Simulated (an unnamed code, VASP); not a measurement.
# NbTlSe3: VASP beside the unnamed code, part 2 of 2

Aim: how closely do two programs agree when they are given the same cell, functional and k mesh? The cell is generated by rule, not measured, and may not be a known phase. The cell is taken from a series of runs on this material, whose earlier steps may have relaxed, scaled, displaced or heated it; both programs get it as it stands.

VASP 6.6.1 and the unnamed code.

So far: The starting structure; VASP: relaxation of cell and atoms, PBEsol.

The structure was built from a prototype and need not be the compound's stable phase.

### 3. The unnamed code: relaxation of cell and atoms, PBEsol

Level of this step: the unnamed code beside VASP: Kohn-Sham DFT, plane waves, PBEsol (unnamed code).

The unnamed code runs on its PAW soft_1 files.

The same cell, functional, mesh and smearing now go to the unnamed code, which takes its cutoff from its data sets.

Input file input.yaml:

```yaml
crystal:
  lattice:
    - [5.0370892205, 5.0370892205, 0.0]
    - [5.0370892205, 0.0, 5.0370892205]
    - [5.0370892205, 0.0, -5.0370892205]
  atoms:
    - { symbol: Tl, position: [0.0, 0.0, 0.0] }
    - { symbol: Tl, position: [0.0, 0.5, 0.5] }
    - { symbol: Nb, position: [0.5, 0.25, 0.75] }
    - { symbol: Nb, position: [0.5, 0.75, 0.25] }
    - { symbol: Se, position: [0.5, -0.0019852736, 0.0019852736] }
    - { symbol: Se, position: [0.5, 0.5019852736, 0.4980147264] }
    - { symbol: Se, position: [0.0079410942, 0.4960294529, -0.0039705471] }
    - { symbol: Se, position: [-0.0079410942, 0.0039705471, 0.5039705471] }
    - { symbol: Se, position: [0.5, -0.0019852736, 0.4980147264] }
    - { symbol: Se, position: [0.5, 0.5019852736, 0.0019852736] }
kpoints:
  mp_grid: { grid: [8, 8, 8] }
hamiltonian:
  xc: pbesol
  pseudopotentials: { kind: paw, paw: { folder: soft_1 }, xc_functional: pbe }
scf:
  occupations: { method: methfessel_paxton, width: 0.2 }
output:
  forces: true
  stress: true
  eigenvalues: true
relax:
  adjacent_minimum: "off"
  f_tol: 0.002
  max_steps: 120
  cell: { stress_tol: 0.03 }
```

Launch:

```console
$ dft run input.yaml --threads 4 --pin off --max-ram 16384MiB --backend cpu --events-out ev --progress --plain --runs-dir out
```

Numbers of over 12 decimals in the logs are rounded to 6 here.

Output:

```text
Engine: dft, aarch64-unknown-linux-gnu
Pseudopotentials: kind: paw
Pseudopotential: Tl, paw, valence charge 13, recommended cutoff 420 eV (normal), soft_1/Tl.paw
Pseudopotential: Nb, paw, valence charge 13, recommended cutoff 420 eV (normal), soft_1/Nb.paw
Pseudopotential: Se, paw, valence charge 16, recommended cutoff 420 eV (normal), soft_1/Se.paw
Functional definition: PBEsol
  exchange = pbesol_x
  correlation = pbesol_c
Crystal: 10 atoms, lattice volume = 255.605 Å³
Basis set: ecut = 420 eV, 5029 PW (Γ), exchange–correlation on 96×96×96 points (8 copies of the dense FFT grid, shifted against one another)
Bands: 89, of which v1, the nominal top of the filled ones, is band 74 counted from 1 (73 counted from 0)
Symmetry: 16 space group operations
Space group: I4/mmm (ITA 139), of the structure as read, at distance tolerance 6.3e-5 Å
k-points: 59 of 512
Non-local potential: Tl, projectors of the file, l = 0: 2, l = 1: 2, l = 2: 2, l = 3: 1
Non-local potential: Nb, projectors of the file, l = 0: 3, l = 1: 2, l = 2: 2, l = 3: 1
Non-local potential: Se, projectors of the file, l = 0: 2, l = 1: 2, l = 2: 3, l = 3: 1
PAW form: soft (Blöchl's): semilocal exchange-correlation on the pseudo side does not see the compensation charge
PAW frozen core: Tl, regenerated for the run's functional, and the local potential with it (the file was generated under x = pbe(κ = 0.804, μ = 0.219515), c = pbe(β = 0.066725))
PAW frozen core: Nb, regenerated for the run's functional, and the local potential with it (the file was generated under x = pbe(κ = 0.804, μ = 0.219515), c = pbe(β = 0.066725))
PAW frozen core: Se, regenerated for the run's functional, and the local potential with it (the file was generated under x = pbe(κ = 0.804, μ = 0.219515), c = pbe(β = 0.066725))
PAW one-centre angular grid: Tl, 590 points (default); XC on 64 Gauss nodes
PAW one-centre angular grid: Nb, 590 points (default); XC on 64 Gauss nodes
PAW one-centre angular grid: Se, 590 points (default); XC on 64 Gauss nodes
Initial density: superposition of atomic densities (chi_scale 0.1, normalization cell, long waves kept (reshape's long-wave potential 0.01 eV rms))
Initial wavefunctions: pseudopotential atomic-orbital guess
Functional: x = pbesol(κ = 0.804, μ = 0.123457), c = pbesol(β = 0.046)
SCF iter   1: F=—  HF=-64137.625757 eV  |F-HF|=—  |Δ(HF+E_count)|=         —  Δρ=3.91e-2  dr2=4.02e0  ethr=3.10e-3  ⟨swp⟩=6.0  Hψ=17756  notcnv=0
preconditioner: auto → Kerker (q_TF=auto, 2.491 Å⁻¹)  [metal: Δε(μ)=0.024 eV  Ē_g=9.822 eV  σ=0.200 eV  W_gap=0.10  n_scr=58 (ndim 8)  ℏωp=19.7 eV  f_vac=0.006  D(μ)=3.51/eV (n_scr^D=14)]
SCF iter   2: F=—  HF=-64136.502390 eV  |F-HF|=—  |Δ(HF+E_count)|=    1.12e0  S|Δr|=    0.00e0  Δρ=2.29e-2  dr2=1.45e0  ethr=2.71e-3  ⟨swp⟩=2.0  Hψ=6502  notcnv=0  defer=369
SCF iter   3: F=—  HF=-64135.935597 eV  |F-HF|=—  |Δ(HF+E_count)|=   5.67e-1  S|Δr|=    0.00e0  Δρ=4.17e-3  dr2=7.49e-2  ethr=9.78e-4  ⟨swp⟩=2.0  Hψ=7382  notcnv=0  defer=369
SCF iter   4: F=—  HF=-64135.914716 eV  |F-HF|=—  |Δ(HF+E_count)|=   2.09e-2  S|Δr|=    0.00e0  Δρ=2.03e-3  dr2=2.37e-2  ethr=5.06e-5  ⟨swp⟩=2.0  Hψ=10369  notcnv=0  defer=358
SCF iter   5: F=—  HF=-64135.909490 eV  |F-HF|=—  |Δ(HF+E_count)|=   5.23e-3  S|Δr|=    0.00e0  Δρ=8.02e-4  dr2=4.21e-3  ethr=1.60e-5  ⟨swp⟩=3.0  Hψ=9592  notcnv=0  defer=358
SCF iter   6: F=—  HF=-64135.908548 eV  |F-HF|=—  |Δ(HF+E_count)|=   9.42e-4  S|Δr|=    0.00e0  Δρ=2.71e-4  dr2=3.91e-4  ethr=2.84e-6  ⟨swp⟩=2.0  Hψ=6581  notcnv=0  defer=358
SCF iter   7: F=—  HF=-64135.908523 eV  |F-HF|=—  |Δ(HF+E_count)|=   2.48e-5  S|Δr|=    0.00e0  Δρ=6.31e-5  dr2=1.22e-5  ethr=2.64e-7  ⟨swp⟩=2.0  Hψ=6643  notcnv=0  defer=358
SCF iter   8: F=—  HF=-64135.908404 eV  |F-HF|=—  |Δ(HF+E_count)|=   1.20e-4  S|Δr|=    0.00e0  Δρ=1.43e-5  dr2=9.00e-7  ethr=8.27e-9  ⟨swp⟩=2.6  Hψ=8695  notcnv=0  defer=358
SCF iter   9: F=—  HF=-64135.908404 eV  |F-HF|=—  |Δ(HF+E_count)|=   6.71e-8  S|Δr|=    0.00e0  Δρ=5.11e-6  dr2=1.47e-7  ethr=6.08e-10  ⟨swp⟩=2.0  Hψ=9106  notcnv=0  defer=358
SCF iter  10: F=-64135.908404 eV  HF=-64135.908404 eV  |F-HF|=2.36e-8  |Δ(HF+E_count)|=   4.73e-8  S|Δr|=    0.00e0  Δρ=2.87e-6  dr2=4.90e-8  ethr=6.76e-11  ⟨swp⟩=10.1  Hψ=23918  notcnv=0
SCF 1 converged in 10 iterations: F = -64135.908404 eV  dr2 = 4.90e-8
  greatest PAW one-centre occupation: 1.000 electrons in one spin orbital (limit 2), on the Se atom at site 9 (counted from 0), in its partial waves of l = 2
relax step   1: F+E_penalty+E_count = -64135.90840375 eV  Δ(F+E_penalty+E_count) = +0.000e0 eV  max|allowed force component| = 1.053e-2 eV/Å  Δτ_max = 0.0000 Å  P = -0.007 GPa  Ω = 255.605 Å³  (10 SCF iters, dr2 threshold 1.00e-7 eV, accepted)
Crystal: 10 atoms, lattice volume = 255.584 Å³
Initial density: handed on by an earlier stage of this run
[...]
eigensolver tolerance schedule: the retry pair's looser diagonalisation over-reported the residual by 394190.78 of it (diagonalisation noise at an unbounded share of the residual, at the tolerance the schedule requests for it); recorded, not acted on — ethr = c·dr2/N_el stays at c = 1.0e-1
SCF iter   2: F=—  HF=-64135.908497 eV  |F-HF|=—  |Δ(HF+E_count)|=   1.28e-4  S|Δr|=    0.00e0  Δρ=8.24e-7  dr2=2.87e-9  ethr=1.00e-12  ⟨swp⟩=4.2  Hψ=14949  notcnv=0
SCF iter   3: F=—  HF=-64135.908497 eV  |F-HF|=—  |Δ(HF+E_count)|=  9.75e-10  S|Δr|=    0.00e0  Δρ=3.41e-7  dr2=2.00e-10  ethr=1.00e-12  ⟨swp⟩=2.0  Hψ=9500  notcnv=0
SCF iter   4: F=—  HF=-64135.908497 eV  |F-HF|=—  |Δ(HF+E_count)|=  2.91e-11  S|Δr|=    0.00e0  Δρ=1.95e-7  dr2=1.08e-10  ethr=1.00e-12  ⟨swp⟩=1.0  Hψ=5251  notcnv=0
SCF iter   5: F=-64135.908497 eV  HF=-64135.908497 eV  |F-HF|=7.28e-12  |Δ(HF+E_count)|=  4.37e-11  S|Δr|=    0.00e0  Δρ=3.64e-8  dr2=2.29e-12  ethr=1.00e-12  ⟨swp⟩=3.1  Hψ=19581  notcnv=0
SCF 6 converged in 5 iterations: F = -64135.908497 eV  dr2 = 2.29e-12
relax step   6: F+E_penalty+E_count = -64135.90849715 eV  Δ(F+E_penalty+E_count) = +1.088e-6 eV  max|allowed force component| = 1.115e-5 eV/Å  Δτ_max = 0.0000 Å  P = +0.002 GPa  Ω = 255.634 Å³  stress off target by 2.07e-3 GPa  SCF on the basis re-selected at this cell (its energy is not comparable with the rows above)  (5 SCF iters)
basis re-selected at this cell: Δ(F+E_penalty+E_count) = +1.088e-6 eV, ΔP = +0.000 GPa vs the last step (what re-selecting the basis moved, of the pressure what is left beyond the Pulay correction that the steps carried, after the strain that the cell walked since its last selection, with what the two solves' SCF thresholds leave and, on support functions, any second-order correction that the steps lacked; it is no m [...]
SCF converged after 5 iterations
Stability not checked: this state was not tested for a lower state beside it, because cold or Methfessel-Paxton smearing, or corrected tetrahedra, fill the levels in a way that the test cannot read (fill_not_monotonic; see scf.lower_state_search)
Free energy (F): -64135.908497 eV
Harris-Foulkes:  -64135.908497 eV  (|F-HF|=7.28e-12)
Internal energy: -64135.918177 eV  (E = F + TS)
E sigma→0 (E₀):  -64135.910917 eV
Entropy (-TS):   0.009680 eV (0.968 meV/atom)
Fermi energy:    8.909153 eV
Step filling:    the computed levels leave a gap of 0.0201 eV = 0.1 smearing widths at the electron count; against every level under it full and every level over it empty, smearing changes F+E_penalty+E_count by +6.055 meV and its σ→0 estimate by +3.635 meV
--- Per-component energies (eV) ---
  E_band       = -2620.343113
  E_kinetic    = 1939.658699
  E_local      = -20212.983905  (includes V_loc(G=0)·N_el)
  E_nonlocal   = -1290.644153
  E_hartree    = 9991.011511
  E_xc         = -1205.348902
  E_vxc        = -1187.948887  (∫ρ·V_xc dr)
  E_paw        = -38643.231641  (= ΣΔE_a)
  E_vpaw       = -1850.445487  (= ΣTr[D̂ρ^β])
  E_aug_tail   = -0.002250  (compensation charges beyond the density's cutoff)
  E_ewald      = -14720.882330
  E_core_change = 6.504795  (= ΣΔE_core)
  E_smearing   = 0.009680  (= −TS)
  E_closure    = -0.000000  (closes the sum)
  Σ components = -64135.908497   (vs F -64135.908497, Δ=0.00e0)
--- Forces (eV/Å), atoms counted from 1 ---
  atom   1  Tl     0.00000000     0.00000000    -0.00000000
  atom   2  Tl     0.00000000     0.00000000     0.00000000
  atom   3  Nb     0.00000000     0.00000000     0.00000000
  atom   4  Nb     0.00000000     0.00000000     0.00000000
  atom   5  Se    -0.00000000     0.00000000    -0.00001115
  atom   6  Se     0.00000000     0.00000000     0.00001115
  atom   7  Se     0.00000000     0.00000309     0.00000000
  atom   8  Se     0.00000000    -0.00000309     0.00000000
  atom   9  Se    -0.00001115     0.00000000     0.00000000
  atom  10  Se     0.00001115     0.00000000     0.00000000
  max |Σ_I F_I| component: 2.16e-19 eV/Å
--- Stress (GPa, compression-positive) ---
        0.002067       0.000000       0.000000
        0.000000       0.002009       0.000000
        0.000000       0.000000       0.002067
  P = ⅓ Tr σ = 0.0020 GPa (0.020 kbar)
--- Band table (eV; the first three rows and the last of 59) ---
  k-point 0: bands = [... 70 lower, 8.0801, 8.2805, 8.2814, 8.2814, 9.1588, 9.1764, 9.1764, 10.0455, ... 11 higher]
  k-point 1: bands = [... 70 lower, 8.0352, 8.5007, 8.5177, 8.6230, 9.0417, 9.0664, 9.1046, 10.1860, ... 11 higher]
  k-point 2: bands = [... 70 lower, 7.8493, 8.6704, 8.6883, 8.8380, 9.0229, 9.0720, 9.1482, 9.9765, ... 11 higher]
  k-point 58: bands = [... 70 lower, 8.1075, 8.1151, 8.2556, 8.2556, 9.1670, 10.0707, 10.4491, 10.4491, ... 11 higher]
--- Relaxed structure (5 steps of the walk, 4 accepted, 1 SCFs on fresh bases) ---
  F+E_penalty+E_count = -64135.90849715 eV   max|allowed force component| = 1.115e-5 eV/Å   (the final SCF, on the basis selected at the relaxed cell)
  cell:  # Å, volume = 255.6339 Å³
    - [5.036080, 5.039682, 0]
    - [5.036080, 0, 5.036080]
    - [5.036080, 0, -5.036080]
  atoms:
    - { symbol: Tl, position: [0, 0, 0] }
    - { symbol: Tl, position: [0, 0.5, 0.5] }
    - { symbol: Nb, position: [0.5, 0.250000, 0.750000] }
    - { symbol: Nb, position: [0.5, 0.750000, 0.250000] }
    - { symbol: Se, position: [0.5, -0.00218819, 0.00218819] }
    - { symbol: Se, position: [0.5, 0.502188, 0.497812] }
    - { symbol: Se, position: [0.00876024, 0.495620, -0.00438012] }
    - { symbol: Se, position: [-0.00876024, 0.00438012, 0.504380] }
    - { symbol: Se, position: [0.5, -0.00218819, 0.497812] }
    - { symbol: Se, position: [0.5, 0.502188, 0.00218819] }
```

It took 2.5 min on 4 threads of Arm Neoverse V1, shared host; peak memory 1.4 GiB.

In the SCF lines HF is the Harris–Foulkes energy and dr2 the Hartree energy of the density residual, in eV; the loop may stop once dr2 is under the threshold and the program's other checks hold. Hψ counts applications of the Hamiltonian.

### 4. Side by side

Known differences besides the potentials themselves: the data sets hold 148 valence electrons in the unnamed code (on its PAW soft_1 files) and 88 in VASP; the cutoff is 420 eV in the unnamed code and 500 eV in VASP; the unnamed code makes its cores anew for this functional, VASP keeps those of its PBE data sets; the unnamed code adds a Pulay correction to the stress that steers its cell, VASP none. Total energies have different zeros and are not compared.

Both answers:

```csv
quantity,unnamed code,VASP,difference
volume (Å³),255.63,255.61,+0.01 %
"edge a after relaxation, in the typed setting (Å)",7.125,7.125,+0.00 %
"edge b after relaxation, in the typed setting (Å)",7.122,7.122,+0.01 %
```

### 5. Summary of results

```
difference in volume (relaxation of cell and atoms, PBEsol) : 0.0077 %
```

**Reading.** The difference in volume is 0.0077 % (relaxation of cell and atoms, PBEsol), within the 1.2 % picked in this series as the mark of a large difference, as far as the stopping tolerances let one tell. The data sets hold unlike numbers of valence electrons (148 in the unnamed code and 88 in VASP), so part of the differences may come from the potentials. How closely two codes agree says nothing of how well the functional describes the real material.

[Lines on the potential files, build, host, timing and source positions are cut from VASP's logs without a mark.]

[Logs are printed without paths, hosts, clocks, repeated set-up lines and the standing remarks that a program may print on its own settings, such as how far it seeks lower states.]

[Hosts, paths, dates, database ids (printed as entryN), source tags and the programs' standing remarks are cut or masked in the printed files.]

[VASP runs that did not converge can be left out without a line of their own.]
